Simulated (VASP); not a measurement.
Method: PBE GGA, VASP's PBE PAW potentials (set 64) (plane waves; VASP).

VASP input:

INCAR:
```
SYSTEM=Tb
PREC=Accurate; ENCUT=480; LREAL=.FALSE.
LASPH=.TRUE.
EDIFF=1E-7; NELM=100; ALGO=Normal
LMAXMIX=6
ISMEAR=1; SIGMA=0.1
GGA=PE
ISIF=2
LWAVE=.FALSE.; LCHARG=.FALSE.
```

**POSCAR**
```
Tb
1
    1.8217236983    -3.1553175327    -0.0000000000
    1.8217236983     3.1553175327     0.0000000000
   -0.0000000000    -0.0000000000     5.6469661448
Tb
2
Direct
  0.3016404686   0.6983595314   0.2500000000
  0.6666670000   0.3333330000   0.7500000000
```

**KPOINTS**
```
Automatic
0
Gamma
  10 10 6
0 0 0
```

POTCAR, in this order: Tb_3 (PBE.64 set). Program: vasp_std.

The 4f electrons are frozen in the core of the lanthanide potential, so 4f levels and their magnetism are missing.

**Question.** What does the run give for the energy per atom (σ→0), largest force, band gap (on the k-mesh)?

**Answer.** 
The energy per atom (σ→0) is -4.549 eV/atom and the band gap (on the k-mesh) is none (metal, semimetal or under 0.01 eV). The largest force is 0.202 eV/Å.

OSZICAR:
```
...
DAV:   8    -0.909749111898E+01    0.32096E-03   -0.22566E-03  3724   0.386E-01    0.609E-02
DAV:   9    -0.909749993041E+01   -0.88114E-05   -0.21366E-04  3964   0.115E-01    0.337E-02
DAV:  10    -0.909749349455E+01    0.64359E-05   -0.31822E-05  3699   0.415E-02    0.395E-02
DAV:  11    -0.909749472597E+01   -0.12314E-05   -0.43766E-06  3589   0.159E-02    0.139E-03
DAV:  12    -0.909749499094E+01   -0.26497E-06   -0.35103E-07  3824   0.485E-03    0.442E-03
DAV:  13    -0.909749481040E+01    0.18054E-06   -0.58970E-08  1967   0.192E-03    0.670E-04
DAV:  14    -0.909749479570E+01    0.14703E-07   -0.11926E-08  1912   0.103E-03
   1 F= -.90974948E+01 E0= -.90976527E+01  d E =0.473690E-03
```

The crystal is Tb metal in the hcp structure, with one atom moved by 0.2 Å along y on purpose.
